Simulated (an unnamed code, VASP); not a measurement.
# Zn11Si16O43 (glassy 59SiO2-41ZnO (mol %)): VASP beside the unnamed code, part 2 of 2

Aim: how closely do two programs agree when they are given the same cell, functional and k mesh? Of the first pair: The structure shown is the start of the unnamed-code relaxation below; VASP solves that cell, so the two are compared at the walk's first step.

VASP 6.6.1 and the unnamed code.

So far. Step 3 (VASP: single point, PBE, start cell, pair 1): The run ends at a pressure of 6.46 GPa, with forces up to 3.2 eV/Å.

**6. VASP: single point, PBE, relaxed atoms in a fixed cell, pair 2**

Level of this step: PBE; plane waves and PAW (Si, Zn, O) (VASP).

The same cell, functional, mesh and smearing now go to VASP, with its own data sets.

The input, INCAR:

```
SYSTEM = Zn11Si16O43
PREC = Accurate
ENCUT = 520
EDIFF = 1E-06
NELM = 120
ISMEAR = 0
SIGMA = 0.025
LREAL = Auto
ALGO = Normal
GGA = PE
NBANDS = 560
LORBIT = 11
LWAVE = .FALSE.
LCHARG = .FALSE.
ISIF = 2
LASPH = .TRUE.
GGA_COMPAT = .FALSE.
EFERMI = MIDGAP
NCORE = 4
```

The input, POSCAR:

```
Zn11Si16O43
1.0
   12.2452800000      0.0000000000      0.0000000000
    0.0000000000     12.2452800000      0.0000000000
    0.0000000000      0.0000000000     12.2452800000
Si Zn O
32 22 86
Direct
    0.0901600000      0.0256500000      0.6785600000
    0.7745200000      0.6947700000      0.0386100000
    0.6779400000      0.2793300000      0.7058500000
    0.2186600000      0.0785500000      0.8926000000
    0.3899500000      0.5899900000      0.9451200000
    0.8389800000      0.1241900000      0.9339800000
    0.4354900000      0.4507400000      0.4902900000
    0.0832400000      0.7122500000      0.5070100000
    0.1999200000      0.2972500000      0.0201600000
    0.4393800000      0.9853800000      0.8400200000
    0.6406300000      0.1106600000      0.2718300000
    0.9034000000      0.6371200000      0.8164300000
    0.6894100000      0.7182100000      0.6933600000
    0.9894900000      0.7740800000      0.1237900000
    0.4361000000      0.2044300000      0.7016200000
    0.1997400000      0.9410900000      0.4726600000
    0.3788800000      0.8362300000      0.2038000000
    0.1042900000      0.7755500000      0.7417100000
    0.6776000000      0.9827900000      0.4777700000
    0.6431500000      0.2700800000      0.9632800000
    0.0807600000      0.2758400000      0.4351000000
    0.0365600000      0.4630200000      0.7066800000
    0.6631100000      0.7427200000      0.4278300000
    0.3462600000      0.7683400000      0.7827800000
    0.3918500000      0.0742000000      0.2884100000
    0.6954200000      0.4194700000      0.5097000000
    0.4584700000      0.6197200000      0.3187900000
    0.0227700000      0.0003000000      0.0465700000
    0.0529300000      0.9457800000      0.2852900000
    0.3181500000      0.2262000000      0.4814500000
[... 104 atom lines left out ...]
    0.7336600000      0.3160000000      0.4343600000
    0.0315500000      0.8202300000      0.2430100000
    0.6300400000      0.8721900000      0.4155100000
    0.3886300000      0.9421800000      0.2855000000
    0.0046600000      0.8698500000      0.0328200000
    0.3929000000      0.4767500000      0.6131000000
```

The input, KPOINTS:

```
Automatic mesh
0
Gamma
1 1 1
0 0 0
```

The projector-augmented-wave data sets are Si, Zn and O (PBE family, release 64).

Launch:

```sh
> mpirun -np 16 vasp_gam
```

The log of the run:

```text
[... set-up lines as in an earlier step ...]
 entering main loop
       N       E                     dE             d eps       ncg     rms          rms(c)
DAV:   1     0.158575327981E+05    0.15858E+05   -0.43681E+05  1120   0.200E+03
DAV:   2     0.201968665365E+04   -0.13838E+05   -0.13281E+05  1208   0.570E+02
DAV:   3    -0.838830438738E+03   -0.28585E+04   -0.27463E+04  1184   0.259E+02
DAV:   4    -0.108247851400E+04   -0.24365E+03   -0.24103E+03  1288   0.842E+01
[...]
DAV:  20    -0.942276588914E+03   -0.56505E-05   -0.11233E-04  1296   0.242E-02    0.156E-02
DAV:  21    -0.942276585832E+03    0.30820E-05   -0.89625E-06  1536   0.264E-02    0.846E-03
DAV:  22    -0.942276585007E+03    0.82527E-06   -0.43049E-06  1056   0.181E-02
   1 F= -.94227659E+03 E0= -.94227659E+03  d E =0.000000E+00
```

OUTCAR, selected parts (step 6):

```text
  Total       23.4096312     25.0412380     19.1866706     -3.8742645    -11.6342631     -3.0693217
  in kB       20.4267368     21.8504416     16.7418730     -3.3805992    -10.1518058     -2.6782236
  external PRESSURE =      19.6730171 kB  Pullay stress =       0.0000000 kB

 POSITION                                       TOTAL-FORCE (eV/Angst)
 -----------------------------------------------------------------------------------
[...]
2.19852      0.97974      9.36960        -0.005143     -0.005859     -0.016312
     11.60571      4.95420      0.85717         0.027046     -0.039779     -0.062341
     11.90278      2.80503      6.08909        -0.008421      0.020875      0.060692
      8.44361      9.68210     12.22569         0.025643      0.028573      0.002837
     10.54698      9.09714      1.57891        -0.012413     -0.007907     -0.013645
      4.82893      8.83668     11.03043        -0.002716      0.007226     -0.003382
      0.96591      4.98358      5.04199         0.010884     -0.018105     -0.007830
      4.64659      2.00676      7.13704         0.001640      0.006167      0.017204
      4.48238      8.41214      8.35557         0.037092      0.011295     -0.040982
     10.64299      2.98283      3.42905        -0.036247     -0.030013      0.014997
      1.82308      4.68357     11.43256        -0.006226      0.063942     -0.033192
      1.44164      0.37875     11.78216        -0.000597      0.010033      0.012405
     11.93241      6.80654      3.52750        -0.007646      0.006389     -0.002126
[...]
-----------------------------------------------------------------------------------
    total drift:                               -0.052150      0.056993      0.013057

  FREE ENERGIE OF THE ION-ELECTRON SYSTEM (eV)
  ---------------------------------------------------
  free  energy   TOTEN  =      -942.2765850072 eV

  energy  without entropy=     -942.2765850072  energy(sigma->0) =     -942.27658501

[... 1 part as in an earlier step ...]

[... 2 further parts left out ...]
[key lines of the parts left out:]
E-fermi :   2.6895
```

The run ends at a pressure of 1.97 GPa, with forces up to 0.12 eV/Å.

**7. Comparison**

The two programs side by side:

```tsv
quantity	unnamed code	VASP	difference
gap on the k mesh (eV)	2.947	2.931	+0.016
```

Forces on 7 of the 140 atoms, those with the largest forces and the largest differences (eV/Å; atoms numbered as in POSCAR):

```tsv
atom	unnamed code x, y, z	VASP x, y, z
O74	0.001, 0.005, 0.000	0.027, -0.040, -0.062
O99	0.018, 0.003, 0.003	0.089, 0.055, 0.040
O110	-0.024, -0.014, -0.002	-0.059, -0.078, -0.021
O112	-0.001, -0.007, -0.012	0.017, 0.012, -0.074
O124	0.003, 0.009, 0.004	0.080, 0.015, 0.034
O130	0.009, 0.024, 0.016	-0.017, 0.120, 0.027
O131	0.009, 0.002, 0.005	0.060, -0.028, -0.052
```

The forces differ by 23 meV/Å r.m.s., where the r.m.s. force is 0.008 eV/Å in the unnamed code and 0.026 eV/Å in VASP: the atoms lie near their places of rest in the unnamed code, so a percentage would say little (all taken over all components). A gap on the mesh is an upper bound, since the band edges may lie between its points.

**8. What came out**

| Item | Value |
| --- | --- |
| r.m.s. force difference (single point, PBE, start cell, pair 1) | 2.3 % of the r.m.s. force |
| r.m.s. force difference (single point, PBE, relaxed atoms in a fixed cell, pair 2) | 23 meV/Å |

The r.m.s. force difference is 23 meV/Å (single point, PBE, relaxed atoms in a fixed cell, pair 2), beyond the 12 meV/Å picked in this series as the mark of a large difference. What causes the difference of the single point, PBE, relaxed atoms in a fixed cell, pair 2 pair stays open here. How closely two codes agree says nothing of how well the functional describes the real material.

[Lines on the potential files, build, host, timing and source positions are cut from VASP's logs without a mark.]

[Logs are printed without paths, hosts, clocks, repeated set-up lines and the standing remarks that a program may print on its own settings, such as how far it seeks lower states.]

[Hosts, paths, dates, database ids (printed as entryN), source tags and the programs' standing remarks are cut or masked in the printed files.]

[VASP runs that did not converge can be left out without a line of their own.]
